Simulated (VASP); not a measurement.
Input of a VASP 6.6.1 run:

Contents of POSCAR:

```
CmTe
1.0
    3.8593824689      0.0000000000      0.0000000000
    0.0000000000      3.8593824689      0.0000000000
    0.0000000000      0.0000000000      3.8593824689
Cm Te
1 1
Direct
    0.0000000000      0.0000000000      0.0000000000
    0.5000000000      0.5000000000      0.5000000000
```

File INCAR.step1:

```
PREC     = Accurate       # precision mode
ENCUT    = 520            # plane-wave cutoff, eV
ISMEAR   = 0              # smearing method
SIGMA    = 0.05           # smearing width, eV
LREAL    = F              # projectors in reciprocal space
LASPH    = T              # aspherical terms in the spheres
NELM     = 150            # most SCF steps
ISPIN    = 2              # spin polarisation
MAGMOM   = 7 0            # initial moments
LMAXMIX  = 6              # l up to which the mixer works
LDAU     = T              # DFT+U
LDAUTYPE = 2            
LDAUL    = 3 -1           # shell
LDAUU    = 4 0            # U, eV
LDAUJ    = 0 0          
NBANDS   = 23             # bands
GGA      = PE             # functional
ALGO     = Normal         # electronic algorithm
EDIFF    = 1E-4           # SCF threshold, eV
LWAVE    = T              # write WAVECAR
LCHARG   = F              # write CHGCAR
```

The input INCAR.step2:

```
PREC     = Accurate       # precision mode
ENCUT    = 520            # plane-wave cutoff, eV
EDIFF    = 1E-6           # SCF threshold, eV
ISMEAR   = 0              # smearing method
SIGMA    = 0.05           # smearing width, eV
LREAL    = F              # projectors in reciprocal space
LASPH    = T              # aspherical terms in the spheres
NELM     = 150            # most SCF steps
ALGO     = Normal         # electronic algorithm
ISIF     = 2              # what is computed and relaxed
LWAVE    = F              # write WAVECAR
LCHARG   = T              # write CHGCAR
ISPIN    = 2              # spin polarisation
MAGMOM   = 7 0            # initial moments
LORBIT   = 11             # projections on sites
LMAXMIX  = 6              # l up to which the mixer works
LDAU     = T              # DFT+U
LDAUTYPE = 2            
LDAUL    = 3 -1           # shell
LDAUU    = 4 0            # U, eV
LDAUJ    = 0 0          
LDAUPRINT= 1            
METAGGA  = R2SCAN         # meta-GGA
LMIXTAU  = T            
LELF     = T              # ELF
LVHAR    = T            
NBANDS   = 23             # bands
ISTART   = 1
```

File KPOINTS:

```
Automatic mesh
0
Gamma
  5 5 5
```

Potentials or basis: VASP PAW PBE potentials, release 64 (Cm, Te).

Launch:

```sh
$ cat potpaw_PBE.64/Cm/POTCAR potpaw_PBE.64/Te/POTCAR > POTCAR
$ cp INCAR.step1 INCAR
$ mpirun -np 1 vasp_std > vasp.out
$ cp INCAR.step2 INCAR
$ mpirun -np 1 vasp_std > vasp.out
```

Problem. What does it give for the net moment?

Solution. 7.89 μB per cell.

Problem. Estimate the band gap on the k mesh.

Solution. None (metal or under the smearing width).

Eigenvalues of the final occupation matrices:
| site | spin | trace | eigenvalues |
| --- | --- | --- | --- |
| site 1 f | 1 | 6.93 | 0.99 0.99 0.99 0.99 0.99 0.99 1.00 |
| site 1 f | 2 | 0.04 | 0.00 0.00 0.00 0.00 0.00 0.00 0.02 |

Caveat: the magnetic or orbital state may not be the lowest; spin-orbit coupling is left out, which moves the levels of the heavy elements; the U is typed as a test and isn't derived for this compound. The state reached can hang on the start; a lower one may exist.

Time and hardware: the r2SCAN+U single point behind this (2 atoms in its input) took 2 min of wall time on one MPI rank of Intel Xeon Platinum 8488C (Sapphire Rapids). The host was shared, so the time is rough.
